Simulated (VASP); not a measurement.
Level of theory: PBEsol GGA, VASP's PBE PAW potentials (set 64) (plane waves; VASP).

VASP ran on this input.

### KPOINTS
```
Automatic mesh
0
Gamma
16 16 16
0 0 0
```

POSCAR:
```
BN
1
   -0.0000000000     1.8037966611     1.8037966611
    1.8037966611    -0.0000000000     1.8037966611
    1.8037966611     1.8037966611     0.0000000000
B N
1 1
Direct
  0.0000000000   0.0000000000   0.0000000000
  0.7500000000   0.7500000000   0.7500000000
```

**INCAR**
```
ALGO  =  Normal
CSHIFT  =  0.1
EDIFF  =  1E-7
ENCUT  =  520
GGA  =  PS
ISMEAR  =  0
LASPH  =  T
LCHARG  =  F
LOPTICS  =  T
LREAL  =  F
LWAVE  =  F
NBANDS  =  24
NEDOS  =  1001
NELM  =  100
PREC  =  Accurate
SIGMA  =  0.01
SYSTEM  =  BN
```

POTCAR, in this order: B N (PBE.64 set). Program: vasp_std.

What VASP printed:

### OSZICAR
```
       N       E                     dE             d eps       ncg     rms          rms(c)
DAV:   1     0.233984178048E+02    0.23398E+02   -0.41350E+03  7136   0.331E+02
DAV:   2    -0.186090379243E+02   -0.42007E+02   -0.40320E+02  8800   0.112E+02
DAV:   3    -0.193012624584E+02   -0.69222E+00   -0.69070E+00  8480   0.123E+01
DAV:   4    -0.193015778721E+02   -0.31541E-03   -0.31541E-03  8192   0.288E-01
DAV:   5    -0.193015779638E+02   -0.91665E-07   -0.91439E-07  8456   0.492E-03    0.659E+00
DAV:   6    -0.184541396264E+02    0.84744E+00   -0.21491E+00  8312   0.429E+00    0.331E+00
DAV:   7    -0.183675161821E+02    0.86623E-01   -0.61250E-02  8512   0.111E+00    0.187E+00
DAV:   8    -0.183468704487E+02    0.20646E-01   -0.19327E-02  8648   0.581E-01    0.183E-01
DAV:   9    -0.183469014532E+02   -0.31004E-04   -0.54449E-04  7648   0.113E-01    0.711E-02
DAV:  10    -0.183469141578E+02   -0.12705E-04   -0.40427E-05  8696   0.305E-02    0.156E-02
DAV:  11    -0.183469151005E+02   -0.94268E-06   -0.10322E-06  7904   0.544E-03    0.483E-03
DAV:  12    -0.183469152218E+02   -0.12129E-06   -0.12545E-07  7392   0.137E-03    0.295E-04
DAV:  13    -0.183469152243E+02   -0.25485E-08   -0.62234E-09  4480   0.448E-04
   1 F= -.18346915E+02 E0= -.18346915E+02  d E =-.392458E-17
 imaginary and real dielectric function
```

File OUTCAR:
```
------------------------ aborting loop because EDIFF is reached ----------------------------------------
  FORCE on cell =-STRESS in cart. coord.  units (eV):
  Direction    XX          YY          ZZ          XY          YZ          ZX
  --------------------------------------------------------------------------------------
  Total        0.0002915      0.0002915      0.0002915      0.0000000      0.0000000      0.0000000
  in kB        0.0397819      0.0397819      0.0397819      0.0000000      0.0000000      0.0000000
  external PRESSURE =       0.0397819 kB  Pullay stress =       0.0000000 kB
  volume of cell :       11.74
      direct lattice vectors                 reciprocal lattice vectors
     0.000000000  1.803796661  1.803796661    -0.277193107  0.277193107  0.277193107
     1.803796661  0.000000000  1.803796661     0.277193107 -0.277193107  0.277193107
     1.803796661  1.803796661  0.000000000     0.277193107  0.277193107 -0.277193107
  FREE ENERGIE OF THE ION-ELECTRON SYSTEM (eV)
  ---------------------------------------------------
  free  energy   TOTEN  =       -18.3469152243 eV

  energy  without entropy=      -18.3469152243  energy(sigma->0) =      -18.34691522

 plasma frequency squared (from intraband transitions) (eV^2)
  --------------------------------------------------------------------------------------
       0.000       0.000      -0.000
       0.000       0.000       0.000
      -0.000       0.000       0.000

 plasma frequency squared (from interband transitions, int dw w eps(2)(w)) (eV^2)
  --------------------------------------------------------------------------------------
     851.516       0.000       0.000      -0.000       0.000      -0.000
       0.000       0.000     851.516       0.000      -0.000      -0.000
       0.000       0.000      -0.000       0.000     851.516       0.000
```
(Selected blocks of OUTCAR.)

OUTCAR:
```
 val. band max:        7.4387745747   @ k =   0.0000   0.0000   0.0000

 cond. band min:      11.7219640876   @ k =   0.5000   0.5000   0.0000


 Fermi energy:         7.4913883790

 k-point     1 :       0.0000    0.0000    0.0000
  band No.  band energies     occupation
      1     -12.8845      2.00000
      2       7.4388      2.00000
      3       7.4388      2.00000
      4       7.4388      2.00000
      5      16.2293      0.00000
      6      16.2293      0.00000
      7      16.2293      0.00000
      8      17.8058      0.00000
      9      32.0642      0.00000
     10      35.2039      0.00000
     11      35.2039      0.00000
     12      35.6173      0.00000
     13      35.6173      0.00000
     14      35.6173      0.00000
     15      42.8464      0.00000
     16      54.5774      0.00000
     17      54.5774      0.00000
     18      54.5774      0.00000
     19      75.5914      0.00000
     20      75.5914      0.00000
     21      75.5914      0.00000
     22      79.7165      0.00000
     23      79.7165      0.00000
     24      81.8515      0.00000

 k-point     2 :       0.0625    0.0000    0.0000
  band No.  band energies     occupation
      1     -12.7883      2.00000
      2       6.8999      2.00000
      3       7.3330      2.00000
      4       7.3330      2.00000
      5      16.3617      0.00000
      6      16.3898      0.00000
      7      16.3898      0.00000
      8      18.1323      0.00000
      9      31.9242      0.00000
     10      33.4357      0.00000
     11      33.4357      0.00000
     12      35.4717      0.00000
     13      37.8013      0.00000
     14      37.8013      0.00000
     15      43.6206      0.00000
     16      54.2139      0.00000
     17      54.3833      0.00000
     18      54.3833      0.00000
     19      74.1129      0.00000
     20      74.1129      0.00000
     21      76.2347      0.00000
     22      78.2793      0.00000
     23      78.2793      0.00000
     24      81.9756      0.00000
...
```

The structure comes from a computed database's BN entry (F-43m); how it stands against other phases isn't given here. It was relaxed first.
